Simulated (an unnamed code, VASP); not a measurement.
# Cross-check of CrO2 between VASP and the unnamed code, part 2 of 2

Aim: how closely do two programs agree when they are given the same cell, functional and k mesh? The cell is taken from a series of runs on this material, whose earlier steps may have relaxed, scaled, displaced or heated it; both programs get it as it stands.

VASP 6.6.1 and the unnamed code.

So far: The starting structure; VASP: zone-centre phonons, LDA, DFT+U.

### Step 3. The unnamed code: zone-centre phonons, LDA, DFT+U

Level of this step: the unnamed code beside VASP: Kohn-Sham DFT, plane waves, LDA, DFT+U (unnamed code).

The unnamed code runs on its default PAW (the set named soft_2) files.

The same cell, functional (in two slightly different forms) and mesh now go to the unnamed code, which takes its cutoff from its data sets.

The input, input.yaml:

```yaml
crystal:
  lattice:
    - [2.5690863727, 0.0, 0.0]
    - [-1.2845431863, 2.2248940632, 0.0]
    - [0.0, 0.0, 28.7]
  atoms:
    - { symbol: Cr, position: [0.3333333333, 0.6666666667, 0.3484320557] }
    - { symbol: O, position: [0.6666666667, 0.3333333333, 0.3880714752] }
    - { symbol: O, position: [0.6666666667, 0.3333333333, 0.3087926362] }
  periodic: [true, true, false]
kpoints:
  mp_grid: { grid: [18, 18, 1] }
hamiltonian:
  xc: lda
  hubbard: { sites: [{ species: Cr, l: d, u_eff: 3.7 }] }
scf:
  occupations: { method: fixed }
  convergence: { dr2_threshold: 1.0e-10 }
output:
  eigenvalues: true
phonons:
  method: dfpt
  qmesh: [6, 6, 1]
  temperatures: { t_max: 1000, t_step: 50 }
  qpath:
    path:
      - [0.0, 0.0, 0.0]
      - [0.5, 0.0, 0.0]
      - [0.33333333, 0.33333333, 0.0]
      - [0.0, 0.0, 0.0]
    npoints: 10
  isolated: true
  non_analytic_term:
    high_frequency_dielectric_tensor: [[4.1575, 0.0, 0.0], [0.0, 4.1575, 0.0], [0.0, 0.0, 1.1182]]
    born_effective_charges:
      - { species: Cr, tensor: [[1.1226, 0.0, 0.0], [0.0, 1.1226, 0.0], [0.0, 0.0, 0.1972]] }
      - { species: O, tensor: [[-0.5613, 0.0, 0.0], [0.0, -0.5613, 0.0], [0.0, 0.0, -0.0986]] }
      - { species: O, tensor: [[-0.5613, 0.0, 0.0], [0.0, -0.5613, 0.0], [0.0, 0.0, -0.0986]] }
    source: "zone-centre run at this cell"
```

Launch:

```console
dft run input.yaml --threads 8 --pin off --max-ram 14336MiB --backend cpu --events-out ev --progress --plain --runs-dir out
```

Numbers of over 12 decimals in the logs are rounded to 6 here.

What it wrote:

```text
Warning: phonons: the dynamical matrix that this run interpolates holds no multipole term above the dipole-dipole one, and a site of this crystal is no centre of inversion, so its interpolated transverse optical and acoustic branches and sound speeds can stay off near Gamma, and the density of states and the thermodynamics with them. What a run solves at a wave vector of phonons.qpoints, Gamma apart, where the deck admits one, is free of this, and under fd what a larger phonons.supercell samples
Warning: crystal.symmetry: narrowed to the stabiliser of the run's FFT grids — unitary ops 12 → 6. A phonons.method: dfpt run fills in the rows of the dynamical matrix that it does not solve by its symmetry operations, which is exact only for operations that map its FFT grids onto themselves: filled in by any other, the frequencies could depend on the order in which like atoms are typed, or, by more than the grids' own error, on where the crystal sits among the grids' points. Excluded: 6 operations. The run can therefore solve more perturbations, solve them on more k-points, or both, and cost more. [rest of the remark cut]
Cr: projections on atomic orbitals take those of the free atom [Ne] 3s2 3p6 3d5 4s1, of charge +0.00 (hamiltonian.pseudopotentials.projection_atoms); the dataset's partial waves leave at most 7.0e-7 of an orbital's norm unspanned inside its sphere
O: projections on atomic orbitals take those of the free atom [He] 2s2 2p4, of charge +0.00 (hamiltonian.pseudopotentials.projection_atoms); the dataset's partial waves leave at most 1.9e-8 of an orbital's norm unspanned inside its sphere
Engine: dft, aarch64-unknown-linux-gnu
Pseudopotentials: kind: paw
Pseudopotential: Cr, paw, valence charge 14, recommended cutoff 420 eV (normal), Cr.paw
Pseudopotential: O, paw, valence charge 6, recommended cutoff 420 eV (normal), O.paw
Functional definition: SPW92
  exchange = slater_x
  correlation = pw_c
Crystal: 3 atoms, lattice volume = 164.048 Å³
Basis set: ecut = 420 eV, 3281 PW (Γ), exchange–correlation on 36×36×384 points (8 copies of the dense FFT grid, shifted against one another)
Bands: 17, of which v1, the nominal top of the filled ones, is band 13 counted from 1 (12 counted from 0)
Symmetry: 12 space group operations
k-points: 37 of 324 (irreducible under 6 space group operations, time reversal used)
Non-local potential: Cr, projectors of the file, l = 0: 3, l = 1: 2, l = 2: 3, l = 3: 1
Non-local potential: O, projectors of the file, l = 0: 2, l = 1: 2, l = 2: 1
PAW form: soft (Blöchl's): semilocal exchange-correlation on the pseudo side does not see the compensation charge
PAW frozen core: Cr, regenerated for the run's functional, and the local potential with it (the file was generated under x = pbe(κ = 0.804, μ = 0.219515), c = pbe(β = 0.066725))
PAW frozen core: O, regenerated for the run's functional, and the local potential with it (the file was generated under x = pbe(κ = 0.804, μ = 0.219515), c = pbe(β = 0.066725))
PAW one-centre angular grid: Cr, 590 points (default); XC on 64 Gauss nodes
PAW one-centre angular grid: O, 110 points (default); XC on 64 Gauss nodes
Initial density: superposition of atomic densities (neutral atoms: chi_scale 0, normalization atom)
Initial wavefunctions: pseudopotential atomic-orbital guess
Functional: x = slater, c = lda
SCF iter   1: F=—  HF=-4436.655631 eV  |F-HF|=—  |Δ(HF+E_count)|=         —  Δρ=1.48e-1  dr2=3.76e1  ethr=3.10e-3  ⟨swp⟩=7.2  Hψ=4162  notcnv=0  defer=62
preconditioner: auto → Resta (q_TF=auto, 2.007 Å⁻¹)  ε∞=1.8  [insulator: Δε(μ)=1.364 eV  Ē_g=13.411 eV  n_scr=18 (ndim 8)  ℏωp=12.3 eV  f_vac=0.804  ε∞_Penn≈1.8  vacuum switching on, ρ_ref=1.3e-2 e/Å³]
SCF iter   2: F=—  HF=-4449.422456 eV  |F-HF|=—  |Δ(HF+E_count)|=    1.28e1  Δρ=3.66e-1  dr2=2.41e2  ethr=3.10e-3  ⟨swp⟩=6.4  Hψ=3089  notcnv=0  defer=71  recentre
SCF iter   3: F=—  HF=-4431.145960 eV  |F-HF|=—  |Δ(HF+E_count)|=    1.83e1  Δρ=7.55e-2  dr2=1.02e1  ethr=3.10e-3  ⟨swp⟩=5.9  Hψ=2706  notcnv=0  defer=66
SCF iter   4: F=—  HF=-4429.594848 eV  |F-HF|=—  |Δ(HF+E_count)|=    1.55e0  Δρ=1.53e-2  dr2=1.60e-1  ethr=3.10e-3  ⟨swp⟩=4.2  Hψ=2003  notcnv=0  defer=58
SCF iter   5: F=—  HF=-4429.557200 eV  |F-HF|=—  |Δ(HF+E_count)|=   3.76e-2  Δρ=4.21e-3  dr2=1.99e-2  ethr=6.17e-4  ⟨swp⟩=3.4  Hψ=1891  notcnv=0  defer=71
SCF iter   6: F=—  HF=-4429.565632 eV  |F-HF|=—  |Δ(HF+E_count)|=   8.43e-3  Δρ=7.66e-3  dr2=1.04e-1  ethr=7.65e-5  ⟨swp⟩=3.1  Hψ=1286  notcnv=0  defer=74  recentre
SCF iter   7: F=—  HF=-4429.553755 eV  |F-HF|=—  |Δ(HF+E_count)|=   1.19e-2  Δρ=1.54e-3  dr2=3.80e-3  ethr=7.65e-5  ⟨swp⟩=3.6  Hψ=1339  notcnv=0  defer=74
SCF iter   8: F=—  HF=-4429.553150 eV  |F-HF|=—  |Δ(HF+E_count)|=   6.04e-4  Δρ=6.20e-4  dr2=7.06e-4  ethr=1.46e-5  ⟨swp⟩=3.6  Hψ=1379  notcnv=0  defer=74
SCF iter   9: F=—  HF=-4429.553105 eV  |F-HF|=—  |Δ(HF+E_count)|=   4.57e-5  Δρ=2.01e-4  dr2=8.03e-5  ethr=2.71e-6  ⟨swp⟩=2.6  Hψ=1181  notcnv=0  defer=74
SCF iter  10: F=—  HF=-4429.553095 eV  |F-HF|=—  |Δ(HF+E_count)|=   9.75e-6  Δρ=1.78e-5  dr2=2.90e-7  ethr=3.09e-7  ⟨swp⟩=2.7  Hψ=1075  notcnv=0  defer=74
SCF iter  11: F=—  HF=-4429.553072 eV  |F-HF|=—  |Δ(HF+E_count)|=   2.31e-5  Δρ=9.03e-6  dr2=6.45e-8  ethr=1.11e-9  ⟨swp⟩=4.5  Hψ=1704  notcnv=0  defer=70
[...]
SCF 1 converged in 15 iterations: F = -4429.553072 eV  dr2 = 9.52e-12
  greatest PAW one-centre occupation: 1.000 electrons in one spin orbital (limit 2), on the Cr atom at site 0 (counted from 0), in its partial waves of l = 0
NSCF: frozen V_eff on 37 k-points
NSCF: frozen V_eff on 37 k-points
DFPT response loops at q = (0, 0, 0) (fractional): preconditioner auto → none (the input reference at scf.mixing.eps_inf says where Resta's filter doesn't serve); β = 0.50; Anderson in place of MSR1
NSCF: frozen V_eff on 342 k-points
DFPT response loops at q = (0, 0.166667, 0) (fractional): mixed as the last ones told, above
NSCF: frozen V_eff on 342 k-points
DFPT response loops at q = (0, 0.333333, 0) (fractional): mixed as the last ones told, above
NSCF: frozen V_eff on 182 k-points
DFPT response loops at q = (0, -0.5, 0) (fractional): mixed as the last ones told, above
NSCF: frozen V_eff on 342 k-points
DFPT response loops at q = (0.166667, 0.166667, 0) (fractional): mixed as the last ones told, above
NSCF: frozen V_eff on 648 k-points
DFPT response loops at q = (0.166667, 0.333333, 0) (fractional): mixed as the last ones told, above
NSCF: frozen V_eff on 128 k-points
DFPT response loops at q = (0.333333, 0.333333, 0) (fractional): mixed as the last ones told, above
SCF converged after 15 iterations
Free energy (F): -4429.553072 eV
Harris-Foulkes:  -4429.553072 eV  (|F-HF|=1.64e-11)
Internal energy: -4429.553072 eV  (E = F + TS)
E sigma→0 (E₀):  -4429.553072 eV
Fermi energy:    -7.774344 eV
--- Per-component energies (eV) ---
  E_band       = -743.252532
  E_kinetic    = 692.072674
  E_local      = -67836.600606  (includes V_loc(G=0)·N_el)
  E_nonlocal   = 180.333498
  E_hartree    = 33447.285517
  E_xc         = -284.372405
  E_vxc        = -365.252377  (∫ρ·V_xc dr)
  E_hubbard    = 4.447048  (on-site DFT+U / exact-exchange correction)
  E_vhub       = 0.287876  (the Hubbard potential's part of the band-sum identity)
  E_paw        = -1431.948936  (= ΣΔE_a)
  E_vpaw       = -308.670218  (= ΣTr[D̂ρ^β])
  E_aug_tail   = 0.005214  (compensation charges beyond the density's cutoff)
  E_ewald      = 30798.665958
  E_core_change = 0.558968  (= ΣΔE_core)
  E_smearing   = -0.000000  (= −TS)
  E_closure    = -0.000000  (closes the sum)
  Σ components = -4429.553072   (vs F -4429.553072, Δ=0.00e0)
--- Band table (eV; the first three rows and the last of 37) ---
  k-point 0: bands = [... 9 lower, -10.8187, -10.8187, -10.2992, -7.7743, -5.7997, -5.7997, -5.4829, -5.4829]
  k-point 1: bands = [... 9 lower, -11.0660, -10.8887, -10.1205, -7.8372, -5.8313, -5.8277, -5.5126, -5.4160]
  k-point 2: bands = [... 9 lower, -11.4943, -11.0804, -9.9066, -8.0405, -5.9066, -5.8888, -5.5578, -5.2342]
  k-point 36: bands = [... 9 lower, -12.7763, -11.6887, -10.5300, -8.9466, -7.4373, -5.1982, -4.3433, -4.0020]
  the weakly bound empty levels are not read free of the cell's end (hubbard_term)
Occupation matrices written to <dir>
--- Phonons (Γ-DFPT): 6 representative perturbations + reference (Σ response iterations 59) ---
  ASR residual: 5.384e-5 → 0.000e0 eV/Å²; symmetrization residual: 9.542e-8 eV/Å²
  The last average, over the group as it would stand without the narrowing to the FFT grids, took up to 1.153e-9 eV/Å² of the zone centre's force constants
  ASR residual per site (eV/Å²): 9.60e-6 5.38e-5 5.38e-5
  Γ frequencies (cm⁻¹): 0.00 0.00 0.00 485.47 485.47 610.59 610.59 780.03 837.96
--- Phonons (arbitrary-q DFPT): 7 irreducible q on the 6×6×1 mesh ---
  q = [0.0000, 0.0000, 0.0000] (star 1, of the zone-centre solve; hermiticity 3.73e-9, symmetrization 3.52e-11, taken by the last average 2.25e-11): -0.00 -0.00 -0.00 485.47 485.47 610.59 610.59 780.03 837.96
  q = [0.0000, 0.1667, 0.0000] (star 6, 9 solved perturbations in 1539 linear systems a pass and spin channel, the states on 171 of 324 k-point pairs; hermiticity 3.31e-9, symmetrization 1.32e-12, taken by the last average 5.38e-11): 75.05 138.25 241.32 489.00 518.90 607.49 609.97 764.69 795.38
  q = [0.0000, 0.3333, 0.0000] (star 6, 9 solved perturbations in 1539 linear systems a pass and spin channel, the states on 171 of 324 k-point pairs; hermiticity 2.82e-9, symmetrization 2.07e-12, taken by the last average 5.15e-11): 211.25 252.79 427.78 494.13 565.00 588.11 605.74 696.99 750.83
  q = [0.0000, -0.5000, 0.0000] (star 3, 9 solved perturbations in 819 linear systems a pass and spin channel, the states on 91 of 324 k-point pairs; hermiticity 2.50e-9, symmetrization 2.37e-12, taken by the last average 5.20e-11): 281.44 303.90 497.30 502.79 559.49 569.12 607.86 658.38 747.35
  q = [0.1667, 0.1667, 0.0000] (star 6, 6 solved perturbations in 1539 linear systems a pass and spin channel, the states on 171 of 324 k-point pairs; hermiticity 4.28e-9, symmetrization 1.84e-12, taken by the last average 3.77e-11): 173.27 247.80 377.16 497.12 557.15 592.24 607.61 720.55 750.22
  q = [0.1667, 0.3333, 0.0000] (star 12, 9 solved perturbations in 2916 linear systems a pass and spin channel, the states on 324 of 324 k-point pairs; hermiticity 3.03e-9, symmetrization 0.00e0, taken by the last average 4.83e-11): 271.51 349.16 474.51 517.37 568.89 579.93 592.07 639.20 739.70
  q = [0.3333, 0.3333, 0.0000] (star 2, 6 solved perturbations in 567 linear systems a pass and spin channel, the states on 64 of 324 k-point pairs; hermiticity 3.09e-9, symmetrization 2.20e-10, taken by the last average 1.64e-11): 303.31 447.86 474.59 532.79 554.33 565.45 589.38 596.29 729.97
  sum rule: each row above includes the acoustic sum rule's correction from the zone centre's row sums; it moved no ω² by more than (0.96 cm⁻¹)²
  mesh force constants: q→R imaginary residual 6.10e-19; ASR residual 5.384e-5 → 0.000e0 eV/Å²; symmetrization residual 2.132e-14 eV/Å²
  interpolated dispersion: 31 rows × 9 modes
  density of states and harmonic sums: on the 30×30×1 q-mesh, interpolated from the force constants of a 6×6×1 supercell (with the dipole–dipole term of supplied tensors)
  largest difference from the sums on the solved wave vectors: F 2.28e-2 eV, S 2.97e-5 and C_V 6.89e-6 eV/K
  zero-point energy: 0.283429 eV/cell   skipped modes (ω ≤ 0): 3   left out of the sums: 3.70e-4 of the cell's modes: C_V's classical limit lies that fraction below 3 k_B per atom; for a crystal, a wire or a layer, F and S can be off by more, and a phonons.interpolated_qmesh denser along its periods is the remedy for the sampling
```

Run time: 11 min. Hardware: 8 threads of Arm Neoverse V1, shared host.

### Step 4. Differences

Known differences besides the potentials themselves: U acts on the PAW sphere in VASP and on atomic orbitals in the unnamed code, so only states and trends compare; fixed occupations in the unnamed code, narrow Gaussian smearing in VASP; the unnamed code cuts the interaction across the vacuum, VASP repeats the sheet without a dipole correction; VASP's run holds the zone centre alone; the data sets hold 26 valence electrons in the unnamed code (on its default PAW (the set named soft_2) files) and 24 in VASP; the cutoff is 420 eV in the unnamed code and 600 eV in VASP; VASP's log shows a relativistic correction to its local exchange, the unnamed code's none; VASP uses finite displacements, the unnamed code perturbation theory. Total energies have different zeros and are not compared.

The two programs side by side:

| quantity | unnamed code | VASP | difference |
| --- | --- | --- | --- |
| optical mode 1 to 2 (cm⁻¹) | 485.5 | 492.3 | -1.38 % |
| optical mode 3 to 4 (cm⁻¹) | 610.6 | 615.3 | -0.76 % |
| optical mode 5 (cm⁻¹) | 780.0 | 781.5 | -0.19 % |
| optical mode 6 (cm⁻¹) | 838.0 | 838.8 | -0.10 % |

Modes are paired by rising frequency, not by their patterns, so a pair may set unlike modes beside each other; they are those without the splitting of longitudinal modes. Where the cell holds vacuum, a pressure given here is an average over it and none of the material.

### Step 5. Results

* r.m.s. difference of the optical zone-centre modes, each program's sorted by frequency (zone-centre phonons, LDA, DFT+U): 4.8 cm⁻¹
* difference in optical mode 1 to 2 (zone-centre phonons, LDA, DFT+U): -1.4 %

**Reading.** The r.m.s. difference of the optical zone-centre modes, each program's sorted by frequency is 4.8 cm⁻¹ (zone-centre phonons, LDA, DFT+U). The data sets hold unlike numbers of valence electrons (26 in the unnamed code and 24 in VASP), so part of the differences may come from the potentials. Among the rows given in per cent, the largest difference of the zone-centre phonons, LDA, DFT+U pair is in optical mode 1 to 2, -1.4 %. How closely two codes agree says nothing of how well the functional describes the real material.

[Lines on the potential files, build, host, timing and source positions are cut from VASP's logs without a mark.]

[Logs are printed without paths, hosts, clocks, repeated set-up lines and the standing remarks that a program may print on its own settings, such as how far it seeks lower states.]

[Hosts, paths, dates, database ids (printed as entryN), source tags and the programs' standing remarks are cut or masked in the printed files.]

[VASP runs that did not converge can be left out without a line of their own.]
